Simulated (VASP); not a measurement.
Level of theory: RPBE GGA, VASP's PBE PAW potentials (set 64) (plane waves; VASP).

The input files of a VASP run:

File KPOINTS:
```
Automatic mesh
0
Gamma
6 6 3
0 0 0
```

### INCAR
```
SYSTEM=ZrSe2
PREC=Accurate; ENCUT=520; LREAL=.FALSE.
LASPH=.TRUE.
EDIFF=1E-6; NELM=100; ALGO=Normal
LMAXMIX=4
ISMEAR=0; SIGMA=0.05
GGA=RP
IBRION=2; NSW=60; ISIF=3
EDIFFG=-0.02
LWAVE=.FALSE.; LCHARG=.FALSE.
```

**POSCAR**
```
ZrSe2
1
    1.9220894853    -3.3291568851    -0.0000000000
    1.9220894853     3.3291568851     0.0000000000
   -0.0000000000    -0.0000000000     8.0715777674
Zr Se
1 2
Direct
  0.0000000000   0.0000000000   1.0000000000
  0.3333330000   0.6666670000   0.1960375351
  0.6666670000   0.3333330000   0.8039624649
```

POTCAR, in this order: Zr_sv Se (PBE.64 set). Program: vasp_std.

What VASP printed:

**OSZICAR**
```
       N       E                     dE             d eps       ncg     rms          rms(c)
DAV:   1     0.180041808042E+03    0.18004E+03   -0.11054E+04   544   0.130E+03
DAV:   2    -0.828786036623E+01   -0.18833E+03   -0.18569E+03   688   0.293E+02
DAV:   3    -0.199047046353E+02   -0.11617E+02   -0.11325E+02   968   0.694E+01
DAV:   4    -0.203737292456E+02   -0.46902E+00   -0.46892E+00   760   0.104E+01
DAV:   5    -0.203819237249E+02   -0.81945E-02   -0.81941E-02   872   0.132E+00    0.125E+01
DAV:   6    -0.186558138425E+02    0.17261E+01   -0.83058E+00   664   0.149E+01    0.503E+00
DAV:   7    -0.186210568805E+02    0.34757E-01   -0.47687E-01   744   0.424E+00    0.236E+00
DAV:   8    -0.186216701105E+02   -0.61323E-03   -0.10380E-01   720   0.207E+00    0.495E-01
DAV:   9    -0.186229535082E+02   -0.12834E-02   -0.97934E-03   768   0.753E-01    0.247E-01
DAV:  10    -0.186226580805E+02    0.29543E-03   -0.20276E-03   768   0.338E-01    0.822E-02
DAV:  11    -0.186224266876E+02    0.23139E-03   -0.29721E-04   720   0.122E-01    0.293E-02
DAV:  12    -0.186223160307E+02    0.11066E-03   -0.22846E-04   712   0.934E-02    0.177E-02
DAV:  13    -0.186223047945E+02    0.11236E-04   -0.16948E-05   776   0.257E-02    0.452E-03
DAV:  14    -0.186223039179E+02    0.87661E-06   -0.11215E-06   600   0.796E-03
   1 F= -.18622304E+02 E0= -.18622304E+02  d E =-.186223E+02
```

File OUTCAR:
```
------------------------ aborting loop because EDIFF is reached ----------------------------------------
  FORCE on cell =-STRESS in cart. coord.  units (eV):
  Direction    XX          YY          ZZ          XY          YZ          ZX
  --------------------------------------------------------------------------------------
  Total        0.0087393      0.0087393     -0.0352247     -0.0000000      0.0000000      0.0000000
  in kB        0.1355473      0.1355473     -0.5463385     -0.0000000      0.0000000      0.0000000
  external PRESSURE =      -0.0917480 kB  Pullay stress =       0.0000000 kB
  volume of cell :      103.30
      direct lattice vectors                 reciprocal lattice vectors
     1.922089485 -3.329156885  0.000000000     0.260133570 -0.150188176  0.000000000
     1.922089485  3.329156885  0.000000000     0.260133570  0.150188176  0.000000000
     0.000000000  0.000000000  8.071577767     0.000000000  0.000000000  0.123891515
  FREE ENERGIE OF THE ION-ELECTRON SYSTEM (eV)
  ---------------------------------------------------
  free  energy   TOTEN  =       -18.6223039179 eV

  energy  without entropy=      -18.6223039179  energy(sigma->0) =      -18.62230392

 reached required accuracy - stopping structural energy minimisation
```
(Selected blocks of OUTCAR.)

Without a dispersion term in the relaxation, distances and binding between the weakly bound layers, chains or molecules are unreliable, and so is what depends on them.

The compound is ZrSe2 in the 1T layered structure. It was relaxed first, which changed the volume by +37 %. The start is the result of an earlier pass.
